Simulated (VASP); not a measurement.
# ScPt3 (Pm-3m) in VASP: a series of runs

ScPt3 is run at these levels: PBEsol; tasks: single point.

All numbers are computed with VASP 6.6.1; they aren't measurements. Logs are shortened: lines on timing, memory, paths and dates and some standing lists are left out, and cuts for length are marked.

## Step 1: The cell of the first run

It takes space group Pm-3m (No. 221, cubic). Conventional cell: a = 3.952 Å, b = 3.952 Å, c = 3.952 Å, α = 90.00°, β = 90.00°, γ = 90.00°. Sc (site symmetry m-3m) has 12 Pt at 2.79 Å within 3.7 Å. Within 3.7 Å of Pt (site symmetry 4/mmm) lie 4 Sc at 2.79 Å and 8 Pt at 2.79 Å.

## Step 2: Single point, PBEsol (15.43 Å³/atom)

INCAR reads:

```
PREC = Accurate
ENCUT = 500
EDIFF = 1E-6
ISMEAR = 0
SIGMA = 0.05
LREAL = False
LASPH = True
NELM = 120
ALGO = Normal
ISIF = 2
LWAVE = False
LCHARG = True
GGA = PS
LELF = True
LVHAR = True
NBANDS = 28
GGA_COMPAT = False
```

KPOINTS reads:

```
regular mesh
0
Gamma
  8 8 8
```

POSCAR reads:

```
ScPt3
1.0
    3.9515551873      0.0000000000      0.0000000000
    0.0000000000      3.9515551873      0.0000000000
    0.0000000000      0.0000000000      3.9515551873
Sc Pt
1 3
Direct
    0.0000000000      0.0000000000      0.0000000000
    0.0000000000      0.5000000000      0.5000000000
    0.5000000000      0.5000000000      0.0000000000
    0.5000000000      0.0000000000      0.5000000000
```

Potentials or basis: VASP PAW PBE potentials, release 64 (Sc_sv, Pt).

Started as:

```bash
$ cat potpaw_PBE.64/Sc_sv/POTCAR potpaw_PBE.64/Pt/POTCAR > POTCAR
$ mpirun -np 1 vasp_std > vasp.out
```

OUTCAR:

```text
PREC = Accurate
   ENCUT = 500
   EDIFF = 1E-6
   ISMEAR = 0
   LREAL = False
   LASPH = True
   NELM = 120
   ISIF = 2
   GGA = PS

 ion  position               nearest neighbor table
   1  0.000  0.000  0.000-   2 2.79   3 2.79   4 2.79   2 2.79   4 2.79   2 2.79   3 2.79   2 2.79
                             3 2.79   4 2.79   4 2.79   3 2.79
   2  0.000  0.500  0.500-   1 2.79   3 2.79   4 2.79   1 2.79   3 2.79   1 2.79   4 2.79   1 2.79
                             3 2.79   4 2.79   3 2.79   4 2.79
   3  0.500  0.500  0.000-   1 2.79   2 2.79   4 2.79   2 2.79   4 2.79   1 2.79   4 2.79   4 2.79
                             1 2.79   2 2.79   2 2.79   1 2.79
   4  0.500  0.000  0.500-   1 2.79   2 2.79   3 2.79   1 2.79   3 2.79   2 2.79   3 2.79   3 2.79
                             1 2.79   2 2.79   1 2.79   2 2.79

  LATTYP: Found a simple cubic cell.
 ALAT       =     3.9515551873

  Lattice vectors:

 A1 = (   3.9515551873,   0.0000000000,   0.0000000000)
 A2 = (   0.0000000000,   3.9515551873,   0.0000000000)
 A3 = (   0.0000000000,   0.0000000000,   3.9515551873)

Analysis of symmetry for initial positions (statically):
=====================================================================
 Subroutine PRICEL returns:
 Original cell was already a primitive cell.

 Routine SETGRP: Setting up the symmetry group for a
 simple cubic supercell.

 Subroutine GETGRP returns: Found 48 space group operations
 (whereof 48 operations were pure point group operations)
 out of a pool of 48 trial point group operations.

The static configuration has the point symmetry O_h .

Analysis of symmetry for dynamics (positions and initial velocities):
=====================================================================
 Subroutine PRICEL returns:
 Original cell was already a primitive cell.

 Routine SETGRP: Setting up the symmetry group for a
 simple cubic supercell.

 Subroutine GETGRP returns: Found 48 space group operations
 (whereof 48 operations were pure point group operations)
 out of a pool of 48 trial point group operations.

The dynamic configuration has the point symmetry O_h .

 Subroutine INISYM returns: Found 48 space group operations
 (whereof 48 operations are pure point group operations),
 and found     1 'primitive' translations

----------------------------------------------------------------------------------------

                                     Primitive cell
[... 94 lines left out ...]
   NELM   =    120;   NELMIN=  2; NELMDL= -5     # of ELM steps
   EDIFF  = 0.1E-05   stopping-criterion for ELM
   LREAL  =      F    real-space projection
   EDIFFG = 0.1E-04   stopping-criterion for IOM
   NSW    =      0    number of steps for IOM
   IBRION =     -1    ionic relax: 0-MD 1-quasi-New 2-CG
   NFREE  =      0    steps in history (QN), initial steepest desc. (CG)
   ISIF   =      2    stress and relaxation
   ISYM   =      2    0-nonsym 1-usesym 2-fastsym
   POTIM  = 0.5000    time-step for ionic-motion
   TEBEG  =    0.0;   TEEND  =   0.0 temperature during run
   PSTRESS=    0.0 pullay stress
   NELECT =      41.0000    total number of electrons
   NUPDOWN=      -1.0000    fix difference up-down
   EMIN   =  10.00;   EMAX   =-10.00  energy-range for DOS
   EFERMI =   0.00;   METHOD = LEGACY
   ISMEAR =     0;   SIGMA  =   0.05  broadening in eV -4-tet -1-fermi 0-gaus
   EFERMI_NEDOS =   21; number of points for ismear=-14 and -15
   IALGO  =     38    algorithm
   IMIX   =      4    mixing-type and parameters
     AMIX     =   0.40;   BMIX     =  1.00
     AMIX_MAG =   1.60;   BMIX_MAG =  1.00
  volume/ion in A,a.u.               =      15.43       104.10
  Fermi-wavevector in a.u.,A,eV,Ry     =   1.428570  2.699605 27.766920  2.040811
  Thomas-Fermi vector in A             =   2.548617
   LORBIT       =      0    0 simple, 1 ext, 2 COOP (PROOUT), +10 PAW based schemes
   GGA     = PS    functional components
   LHFCALC =     F    Hartree Fock is set to
   AEXX    =    0.0000 exact exchange contribution
   IVDW    =     0    specifies the selected vdW correction
   LEPSILON=     F    determine dielectric tensor
   LRPA    =     F    only Hartree local field effects (RPA)
 non-spin polarized calculation
 Gauss-broadening in eV      SIGMA  =   0.05
  energy-cutoff  :      500.00
  volume of cell :       61.70
 maximum number of plane-waves:      1596
 NGX is ok and might be reduce to    30
   NGX = 15   NGY = 15   NGZ = 15

 number of electron      41.0000010 magnetization

 Free energy of the ion-electron system (eV)
  ---------------------------------------------------
  ext. energy  EPLUGINS =         0.00000000
  ---------------------------------------------------
  free energy    TOTEN  =       -31.71672982 eV

  energy without entropy =      -31.71068440  energy(sigma->0) =      -31.71370711

 E-fermi :   9.6218     XC(G=0): -13.1469

 val. band max:        9.6194400984   @ k =   0.3750   0.2500   0.2500
 cond. band min:       9.6413055864   @ k =   0.2500   0.2500   0.1250
 fundamental gap:      0.0218654880
 Fermi energy:         9.6217635925

 k-point     1 :       0.0000    0.0000    0.0000
  band No.  band energies     occupation
      1     -39.0365      2.00000
      2     -17.7967      2.00000
      3     -17.7967      2.00000
      4     -17.7967      2.00000
      5       0.4465      2.00000
      6       3.2552      2.00000
[... 733 lines left out ...]
     27      14.9135      0.00000
     28      15.0277      0.00000

 [... further k-points ...]

------------------------ aborting loop because EDIFF is reached ----------------------------------------

  FORCE on cell =-STRESS in cart. coord.  units (eV):
  Direction    XX          YY          ZZ          XY          YZ          ZX
  --------------------------------------------------------------------------------------
  -------------------------------------------------------------------------------------
  Total       -0.0084693     -0.0084693     -0.0084693     -0.0000000     -0.0000000     -0.0000000
  in kB       -0.2199133     -0.2199133     -0.2199133     -0.0000000     -0.0000000     -0.0000000
  external PRESSURE =      -0.2199133 kB  Pullay stress =       0.0000000 kB

 VOLUME and BASIS-vectors are now :
 -----------------------------------------------------------------------------
  energy-cutoff  :      500.00
  volume of cell :       61.70
      direct lattice vectors                 reciprocal lattice vectors
     3.951555187  0.000000000  0.000000000     0.253064921  0.000000000  0.000000000
     0.000000000  3.951555187  0.000000000     0.000000000  0.253064921  0.000000000
     0.000000000  0.000000000  3.951555187     0.000000000  0.000000000  0.253064921

 POSITION                                       TOTAL-FORCE (eV/Angst)
 -----------------------------------------------------------------------------------
      0.00000      0.00000      0.00000         0.000000      0.000000      0.000000
      0.00000      1.97578      1.97578         0.000000      0.000000      0.000000
      1.97578      1.97578      0.00000         0.000000      0.000000      0.000000
      1.97578      0.00000      1.97578         0.000000      0.000000      0.000000
 -----------------------------------------------------------------------------------
    total drift:                                0.000000      0.000000     -0.000000

  FREE ENERGIE OF THE ION-ELECTRON SYSTEM (eV)
  ---------------------------------------------------
  free  energy   TOTEN  =       -31.7167298196 eV

  energy  without entropy=      -31.7106843961  energy(sigma->0) =      -31.71370711
```

OSZICAR:

```text
N       E                     dE             d eps       ncg     rms          rms(c)
DAV:   1     0.371599193720E+03    0.37160E+03   -0.18543E+04  1960   0.147E+03
DAV:   2     0.494150365174E+00   -0.37111E+03   -0.35963E+03  1964   0.421E+02
DAV:   3    -0.327338536217E+02   -0.33228E+02   -0.30615E+02  2880   0.107E+02
DAV:   4    -0.341121571250E+02   -0.13783E+01   -0.13626E+01  2988   0.262E+01
DAV:   5    -0.341219931524E+02   -0.98360E-02   -0.98285E-02  2396   0.175E+00    0.203E+01
DAV:   6    -0.320659029088E+02    0.20561E+01   -0.45681E+00  2456   0.160E+01    0.853E+00
DAV:   7    -0.317790104730E+02    0.28689E+00   -0.97479E-01  2976   0.118E+01    0.308E+00
DAV:   8    -0.317271829842E+02    0.51827E-01   -0.20156E-01  2964   0.386E+00    0.198E+00
DAV:   9    -0.317210819265E+02    0.61011E-02   -0.37484E-02  2808   0.140E+00    0.814E-01
DAV:  10    -0.317167278620E+02    0.43541E-02   -0.91846E-03  2920   0.871E-01    0.806E-02
DAV:  11    -0.317167283724E+02   -0.51043E-06   -0.16243E-04  2832   0.106E-01    0.936E-03
DAV:  12    -0.317167301389E+02   -0.17665E-05   -0.73492E-06  2724   0.187E-02    0.891E-03
DAV:  13    -0.317167298196E+02    0.31934E-06   -0.62632E-07  1136   0.562E-03
   1 F= -.31716730E+02 E0= -.31713707E+02  d E =-.604542E-02
```

stdout:

```text
POSCAR found type information on POSCAR ScPt
 POSCAR found :  2 types and       4 ions
 scaLAPACK will be used
 -----------------------------------------------------------------------------
|                                                                             |
|                                                                             |
|     You enforced a specific xc type in the INCAR file but a different       |
|     I HOPE YOU KNOW WHAT YOU ARE DOING!                                     |
|                                                                             |
 -----------------------------------------------------------------------------

 LDA part: xc-table for (Slater+PW92), standard interpolation
 POSCAR, INCAR and KPOINTS ok, starting setup
 FFT: planning ... GRIDC
 FFT: planning ... GRID_SOFT
 FFT: planning ... GRID
 WAVECAR not read
 entering main loop
```

It took 57 s on 1 thread of Intel Xeon 8481C, shared host; peak memory 0.2 GiB.

Results:

```
Free energy            : -31.7167 eV
Pressure               : 0.0 GPa
Band gap on the k mesh : zero (an odd number of electrons rules out a gap without spin polarisation)
```

Caveat: the PAW data sets were made with another functional, which shifts forces and pressure a little; spin-orbit coupling is left out, which moves the levels of the heavy elements.

## Step 3: Single point, PBEsol (15.28 Å³/atom)

This run uses another cell than the first one, of 15.28 Å³/atom.

INCAR: that of step 2 with these lines changed.

```diff
@@ -11,6 +11,4 @@
 LWAVE = False
-LCHARG = True
+LCHARG = False
 GGA = PS
-LELF = True
-LVHAR = True
 NBANDS = 28
```

KPOINTS is that of step 2.

POSCAR reads:

```
ScPt3
1.0
    3.9388254792      0.0000000000      0.0000000000
    0.0000000000      3.9388254792      0.0000000000
    0.0000000000      0.0000000000      3.9388254792
Sc Pt
1 3
Direct
    0.0000000000      0.0000000000      0.0000000000
    0.0000000000      0.5000000000      0.5000000000
    0.5000000000      0.5000000000      0.0000000000
    0.5000000000      0.0000000000      0.5000000000
```

Potentials or basis: VASP PAW PBE potentials, release 64 (Sc_sv, Pt).

Started as:

```bash
$ cat potpaw_PBE.64/Sc_sv/POTCAR potpaw_PBE.64/Pt/POTCAR > POTCAR
$ mpirun -np 1 vasp_std > vasp.out
```

OUTCAR:

```text
PREC = Accurate
   ENCUT = 500
   EDIFF = 1E-6
   ISMEAR = 0
   LREAL = False
   LASPH = True
   NELM = 120
   ISIF = 2
   GGA = PS

 ion  position               nearest neighbor table
   1  0.000  0.000  0.000-   2 2.79   3 2.79   4 2.79   2 2.79   4 2.79   2 2.79   3 2.79   2 2.79
                             3 2.79   4 2.79   4 2.79   3 2.79
   2  0.000  0.500  0.500-   1 2.79   3 2.79   4 2.79   1 2.79   3 2.79   1 2.79   4 2.79   1 2.79
                             3 2.79   4 2.79   3 2.79   4 2.79
   3  0.500  0.500  0.000-   1 2.79   2 2.79   4 2.79   2 2.79   4 2.79   1 2.79   4 2.79   4 2.79
[... 950 lines left out ...]
  -------------------------------------------------------------------------------------
  Total        0.8455734      0.8455734      0.8455734      0.0000000     -0.0000000      0.0000000
  in kB       22.1697952     22.1697952     22.1697952      0.0000000     -0.0000000      0.0000000
  external PRESSURE =      22.1697952 kB  Pullay stress =       0.0000000 kB

 VOLUME and BASIS-vectors are now :
 -----------------------------------------------------------------------------
  energy-cutoff  :      500.00
  volume of cell :       61.11
      direct lattice vectors                 reciprocal lattice vectors
     3.938825479  0.000000000  0.000000000     0.253882789  0.000000000  0.000000000
     0.000000000  3.938825479  0.000000000     0.000000000  0.253882789  0.000000000
     0.000000000  0.000000000  3.938825479     0.000000000  0.000000000  0.253882789

 POSITION                                       TOTAL-FORCE (eV/Angst)
 -----------------------------------------------------------------------------------
      0.00000      0.00000      0.00000         0.000000      0.000000      0.000000
      0.00000      1.96941      1.96941         0.000000      0.000000      0.000000
      1.96941      1.96941      0.00000         0.000000      0.000000      0.000000
      1.96941      0.00000      1.96941         0.000000      0.000000      0.000000
 -----------------------------------------------------------------------------------
    total drift:                                0.000000      0.000000     -0.000000

  FREE ENERGIE OF THE ION-ELECTRON SYSTEM (eV)
  ---------------------------------------------------
  free  energy   TOTEN  =       -31.7121942130 eV

  energy  without entropy=      -31.7065219476  energy(sigma->0) =      -31.70935808
```

stdout:

```text
POSCAR found type information on POSCAR ScPt
 POSCAR found :  2 types and       4 ions
 scaLAPACK will be used
 -----------------------------------------------------------------------------
|                                                                             |
|                                                                             |
|     You enforced a specific xc type in the INCAR file but a different       |
|     I HOPE YOU KNOW WHAT YOU ARE DOING!                                     |
|                                                                             |
 -----------------------------------------------------------------------------

 LDA part: xc-table for (Slater+PW92), standard interpolation
 POSCAR, INCAR and KPOINTS ok, starting setup
 FFT: planning ... GRIDC
 FFT: planning ... GRID_SOFT
 FFT: planning ... GRID
 WAVECAR not read
 entering main loop
```

It took 63 s on 1 thread of Intel Xeon 8481C, shared host; peak memory 0.2 GiB.

What came out:

```
Free energy            : -31.7122 eV
Pressure               : 2.2 GPa
Band gap on the k mesh : zero (an odd number of electrons rules out a gap without spin polarisation)
```

Caveat: the PAW data sets were made with another functional, which shifts forces and pressure a little; spin-orbit coupling is left out, which moves the levels of the heavy elements.

The gap in the log of VASP goes by the Fermi energy; the results here count the filled bands.